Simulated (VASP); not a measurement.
Given:

```
Cs
1.0
   -3.07467     3.07467     3.07467
    3.07467    -3.07467     3.07467
    3.07467     3.07467    -3.07467
Cs
1
Direct
  0.00000   0.00000   0.00000
```

All values below come from PBE GGA, VASP's PBE PAW potentials (set 64) (plane waves; VASP). Run with 520 eV cut-off, 10×10×10 Γ-centred mesh, tetrahedra with Blöchl corrections, potentials Cs_sv.

Unless said otherwise, spin-orbit coupling is left out, though it shifts the bands of the heavy elements here.

Task: Tabulate the total density of states (states/eV per cell) against energy (eV; zero at the valence-band maximum or, without a gap, the Fermi level).

Result: 
(E (eV), DOS (states/eV)): (-9.96, 0.00); (-9.76, 0.00); (-9.67, 0.00); (-9.47, 0.00); (-9.28, 0.00); (-9.08, 0.00); (-8.98, 0.00); (-8.79, 0.00); (-8.60, 0.00); (-8.40, 0.00); (-8.30, 0.00); (-8.11, 0.00); (-7.91, 0.00); (-7.72, 0.00); (-7.62, 0.00); (-7.43, 0.00); (-7.23, 0.00); (-7.04, 0.00); (-6.94, 0.00); (-6.75, 0.00); (-6.55, 0.00); (-6.36, 0.00); (-6.26, 0.00); (-6.06, 0.00); (-5.87, 0.00); (-5.67, 0.00); (-5.58, 0.00); (-5.38, 0.00); (-5.19, 0.00); (-4.99, 0.00); (-4.89, 0.00); (-4.70, 0.00); (-4.51, 0.00); (-4.31, 0.00); (-4.21, 0.00); (-4.02, 0.00); (-3.82, 0.00); (-3.63, 0.00); (-3.53, 0.00); (-3.34, 0.00); (-3.14, 0.00); (-2.95, 0.00); (-2.85, 0.00); (-2.66, 0.00); (-2.46, 0.00); (-2.27, 0.00); (-2.17, 0.00); (-1.97, 0.00); (-1.78, 0.00); (-1.58, 0.11); (-1.49, 0.19); (-1.29, 0.32); (-1.10, 0.42); (-0.90, 0.52); (-0.81, 0.58); (-0.61, 0.70); (-0.42, 0.83); (-0.22, 1.01); (-0.12, 1.16); (0.07, 1.58); (0.27, 1.42); (0.46, 1.39); (0.56, 1.29); (0.75, 1.16); (0.95, 4.26); (1.14, 2.61); (1.24, 2.47); (1.43, 2.48); (1.63, 3.22); (1.82, 2.68); (1.92, 2.42)The run held only 8 bands, four of them semicore (5s and 5p), so higher empty bands are missing. The table stops at 1.92 eV for that reason, and its upper end may already be too low.
Within 2 eV below the Fermi level the largest weight inside VASP's projection spheres is Cs s, then Cs p.

The compound is Cs in the bcc structure. It was relaxed first.
